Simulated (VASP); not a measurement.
Level of theory: PBE GGA, VASP's PBE PAW potentials (set 64) (plane waves; VASP).

A VASP calculation is set up with these files.

KPOINTS:
```
Automatic mesh
0
gamma
7 7 7
```

File POSCAR:
```
V3Si
1.0
  4.6925116824   0.0000000000   0.0000000000
  0.0000000000   4.6925116824   0.0000000000
  0.0000000000   0.0000000000   4.6925116824
V Si
6 2
Cart
  1.1731279206   0.0000000000   2.3462558412
  2.3462558412   1.1731279206   0.0000000000
  2.3462558412   3.5193837618   0.0000000000
  3.5193837618   0.0000000000   2.3462558412
  0.0000000000   2.3462558412   3.5193837618
  0.0000000000   2.3462558412   1.1731279206
  2.3462558412   2.3462558412   2.3462558412
  0.0000000000   0.0000000000   0.0000000000
```

### INCAR
```
SYSTEM = V3Si
PREC = Accurate; ENCUT = 400; LREAL = .FALSE.
LASPH = .TRUE.
EDIFF = 1E-7; NELM = 100; ALGO = Normal
LMAXMIX = 4
ISMEAR = -5
GGA = PE
ISIF = 2
LWAVE = .FALSE.; LCHARG = .TRUE.; LORBIT = 11
NEDOS = 601
LEFG = .TRUE.
```

POTCAR, in this order: V_sv Si (PBE.64 set). Program: vasp_std.

Output

**OSZICAR**
```
       N       E                     dE             d eps       ncg     rms          rms(c)
DAV:   1     0.117249919895E+04    0.11725E+04   -0.44513E+04  2152   0.158E+03
DAV:   2     0.372506466870E+01   -0.11688E+04   -0.11510E+04  2064   0.580E+02
DAV:   3    -0.755861828650E+02   -0.79311E+02   -0.77216E+02  2629   0.152E+02
DAV:   4    -0.781780601336E+02   -0.25919E+01   -0.25637E+01  2528   0.262E+01
DAV:   5    -0.782273753551E+02   -0.49315E-01   -0.49501E-01  2480   0.371E+00    0.504E+01
DAV:   6    -0.689537726127E+02    0.92736E+01   -0.77179E+01  2336   0.513E+01    0.630E+00
DAV:   7    -0.685898233058E+02    0.36395E+00   -0.36856E+00  2364   0.114E+01    0.605E+00
DAV:   8    -0.685091389034E+02    0.80684E-01   -0.39684E-01  2436   0.238E+00    0.735E-01
DAV:   9    -0.685050231400E+02    0.41158E-02   -0.20754E-02  2568   0.629E-01    0.511E-01
DAV:  10    -0.685042416873E+02    0.78145E-03   -0.36737E-03  2612   0.359E-01    0.135E-01
DAV:  11    -0.685042545314E+02   -0.12844E-04   -0.13181E-04  2448   0.792E-02    0.492E-02
DAV:  12    -0.685042371334E+02    0.17398E-04   -0.41956E-05  2461   0.331E-02    0.215E-02
DAV:  13    -0.685042381022E+02   -0.96885E-06   -0.12129E-05  2384   0.131E-02    0.360E-03
DAV:  14    -0.685042374413E+02    0.66095E-06   -0.26987E-07  1992   0.258E-03    0.151E-03
DAV:  15    -0.685042377404E+02   -0.29913E-06   -0.77429E-08  1448   0.155E-03    0.459E-04
DAV:  16    -0.685042376684E+02    0.72045E-07   -0.20558E-08  1408   0.521E-04
   1 F= -.68504238E+02 E0= -.68504238E+02  d E =0.000000E+00
```

OUTCAR:
```
------------------------ aborting loop because EDIFF is reached ----------------------------------------
  FORCE on cell =-STRESS in cart. coord.  units (eV):
  Direction    XX          YY          ZZ          XY          YZ          ZX
  --------------------------------------------------------------------------------------
  Total        0.0384684      0.0384684      0.0384684     -0.0000000     -0.0000000     -0.0000000
  in kB        0.5964833      0.5964833      0.5964833     -0.0000000     -0.0000000     -0.0000000
  external PRESSURE =       0.5964833 kB  Pullay stress =       0.0000000 kB
  volume of cell :      103.33
      direct lattice vectors                 reciprocal lattice vectors
     4.692511682  0.000000000  0.000000000     0.213105490  0.000000000  0.000000000
     0.000000000  4.692511682  0.000000000     0.000000000  0.213105490  0.000000000
     0.000000000  0.000000000  4.692511682     0.000000000  0.000000000  0.213105490
  FREE ENERGIE OF THE ION-ELECTRON SYSTEM (eV)
  ---------------------------------------------------
  free  energy   TOTEN  =       -68.5042376684 eV

  energy  without entropy=      -68.5042376684  energy(sigma->0) =      -68.50423767

 total charge

# of ion       s       p       d       tot
------------------------------------------
    1        2.302   6.238   3.160  11.700
    2        2.302   6.238   3.160  11.700
    3        2.302   6.238   3.160  11.700
    4        2.302   6.238   3.160  11.700
    5        2.302   6.238   3.160  11.700
    6        2.302   6.238   3.160  11.700
    7        0.727   0.959   0.000   1.686
    8        0.727   0.959   0.000   1.686
--------------------------------------------------
tot         15.266  39.348  18.961  73.575

 Electric field gradients after diagonalization (V/A^2)
 (convention: |V_zz| > |V_xx| > |V_yy|)
----------------------------------------------------------------------
 ion       V_xx      V_yy      V_zz     asymmetry (V_yy - V_xx)/ V_zz
----------------------------------------------------------------------
   1     -12.902   -12.902    25.804       0.000
   2     -12.902   -12.902    25.804       0.000
   3     -12.902   -12.902    25.804       0.000
   4     -12.902   -12.902    25.804       0.000
   5     -12.902   -12.902    25.804       0.000
   6     -12.902   -12.902    25.804       0.000
   7      -0.000    -0.000     0.000       0.111
   8      -0.000     0.000     0.000       0.193
```
(Selected blocks of OUTCAR.)

For a metal the tetrahedron method with Blöchl corrections gives inexact stress and forces.

The compound is V3Si in the A15 structure. It was relaxed first. The run is not spin-polarised, so no magnetic state was tried.
